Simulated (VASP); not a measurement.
Data:

```xyz
2
Lattice="0.0000 2.5700 2.5700 2.5700 0.0000 2.5700 2.5700 2.5700 0.0000" Properties=species:S:1:pos:R:3 pbc="T T T"
Eu     0.0000     0.0000     0.0000
O      2.5700     2.5700     2.5700
```

Computed with r2SCAN meta-GGA, VASP's PBE PAW potentials (set 64) (plane waves; VASP). Run with 520 eV cut-off, 8×8×8 Γ-centred mesh, Gaussian smearing of 0.050 eV, potentials Eu_2 O.

The 4f electrons are frozen in the core of the lanthanide potential, so 4f levels, which can set the real gap, and their magnetism are missing. Energy and stress use the plane-wave basis of the starting cell.

Task: The ions, cell shape and volume are relaxed. Give the cell that the relaxation ends in.

Result: 
```xyz
2
Lattice="0.0000 2.4661 2.4661 2.4661 0.0000 2.4661 2.4661 2.4661 0.0000" Properties=species:S:1:pos:R:3 pbc="T T T"
Eu     2.4661     4.9323     2.4661
O      2.4661     2.4661     2.4661
```
Space group Fm-3m (225), at a tolerance of 0.03 Å.

Task: How do energy and volume change from the first to the last step?

Result: The energy (σ→0) changes by -78.9 meV/atom and the volume by -11.6 %, in 4 ionic steps.

The compound is EuO in the rock salt structure. This run relaxes it. Symmetry was kept, so distortions that lower it aren't found.
